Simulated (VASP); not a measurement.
Data:

```
CdZn3Se4
1.0
    5.74823     0.00000     0.00000
    0.00000     5.74823     0.00000
    0.00000     0.00000     5.74823
Zn Cd Se
3 1 4
Direct
  0.00000   0.50000   0.50000
  0.50000   0.00000   0.50000
  0.50000   0.50000   0.00000
  0.00000   0.00000   0.00000
  0.73854   0.73854   0.26146
  0.73854   0.26146   0.73854
  0.26146   0.26146   0.26146
  0.26146   0.73854   0.73854
```

Computed with PBEsol GGA, VASP's PBE PAW potentials (set 64) (plane waves; VASP 6.6.1). Settings: 400 eV cut-off, 5×5×5 Γ-centred mesh, tetrahedra with Blöchl corrections, potentials Zn Cd Se.

**Question.** Tabulate the total density of states (states/eV per cell) against energy (eV; zero at the valence-band maximum or, without a gap, the Fermi level).

**Answer.** 
(E (eV), DOS (states/eV)): (-9.99, 0.00); (-9.77, 0.00); (-9.55, 0.00); (-9.22, 0.00); (-9.00, 0.00); (-8.78, 0.00); (-8.56, 0.00); (-8.23, 0.00); (-8.01, 0.00); (-7.79, 19.3); (-7.57, 0.00); (-7.35, 0.00); (-7.02, 0.00); (-6.80, 0.00); (-6.59, 0.05); (-6.37, 67.0); (-6.04, 25.0); (-5.82, 0.00); (-5.60, 0.00); (-5.38, 0.00); (-5.16, 0.00); (-4.83, 7.60); (-4.61, 6.30); (-4.39, 5.35); (-4.17, 2.91); (-3.84, 2.92); (-3.62, 2.12); (-3.40, 1.34); (-3.18, 1.63); (-2.97, 2.00); (-2.64, 6.97); (-2.42, 5.94); (-2.20, 5.71); (-1.98, 8.00); (-1.76, 7.46); (-1.43, 8.73); (-1.21, 4.89); (-0.99, 5.12); (-0.77, 4.42); (-0.44, 2.59); (-0.22, 1.55); (0.00, 0.02); (0.22, 0.00); (0.44, 0.00); (0.76, 0.00); (0.98, 0.00); (1.20, 0.01); (1.42, 0.02); (1.75, 0.06); (1.97, 0.10); (2.19, 0.26); (2.41, 0.70); (2.63, 1.04); (2.96, 2.58); (3.18, 3.69); (3.40, 4.54); (3.62, 6.92); (3.95, 6.36); (4.17, 6.04); (4.39, 2.01)
These are point samples of the curve, too widely spaced for the narrow d peaks. The Cd d peak is caught only at -7.79 eV, so neither its full height nor its electron count can be read from the table.
Within 2 eV below the valence-band maximum the largest weight inside VASP's projection spheres is Se p.

The structure comes from a computed database's Zn3CdSe4 entry (P-43m); how it stands against other phases isn't given here. It was relaxed first.
